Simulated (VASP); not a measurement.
All values below come from PBE GGA, VASP's PBE PAW potentials (set 64) (plane waves; VASP).

VASP input:

**KPOINTS**
```
Automatic mesh
0
Gamma
6 6 6
0 0 0
```

POSCAR:
```
TlCl
1
    3.8932625248     0.0000000000    -0.0000000000
    0.0000000000     3.8932625248     0.0000000000
   -0.0000000000    -0.0000000000     3.8932625248
Tl Cl
1 1
Direct
  0.0000000000   0.0000000000   0.0000000000
  0.5000000000   0.5000000000   0.5000000000
```

INCAR:
```
EDIFF = 1E-8
GGA = PE   ! PBE
NSW = 30
SYSTEM = TlCl
ISMEAR = 0   ! Gaussian
LREAL = F   ! projection in real space or not
LWAVE = F
EDIFFG = -0.001   ! ionic stop
ENCUT = 400   ! plane-wave cut-off (eV)
PREC = Accurate
LCHARG = F
NELM = 100
SIGMA = 0.05
LMAXMIX = 4
LASPH = T   ! aspherical one-centre terms
ALGO = Normal   ! blocked Davidson
ISIF = 2
IBRION = 1
```

POTCAR, in this order: Tl_d Cl (PBE.64 set). Program: vasp_std.

Unless said otherwise, spin-orbit coupling is left out, though it shifts the bands of the heavy elements here.

What does the run give for the energy per atom (σ→0), band gap (on the k-mesh)?

```json
{
 "energy per atom (σ→0)": "-3.008 eV/atom",
 "band gap (on the k-mesh)": "2.19 eV"
}
```

### OSZICAR
```
...
DAV:   9    -0.601537148280E+01    0.47101E-03   -0.26776E-03   676   0.287E-01    0.109E-01
DAV:  10    -0.601561055370E+01   -0.23907E-03   -0.56081E-04   602   0.138E-01    0.349E-02
DAV:  11    -0.601560535745E+01    0.51963E-05   -0.23989E-05   668   0.370E-02    0.108E-02
DAV:  12    -0.601560582683E+01   -0.46938E-06   -0.34817E-06   630   0.144E-02    0.272E-03
DAV:  13    -0.601560605723E+01   -0.23041E-06   -0.63572E-07   590   0.441E-03    0.186E-03
DAV:  14    -0.601560594253E+01    0.11470E-06   -0.10004E-07   644   0.209E-03    0.253E-04
DAV:  15    -0.601560594921E+01   -0.66809E-08   -0.58813E-09   418   0.497E-04
   1 F= -.60156059E+01 E0= -.60156059E+01  d E =-.601561E+01
```

The compound is TlCl in the CsCl type structure. It was relaxed first. The start is the result of an earlier pass.
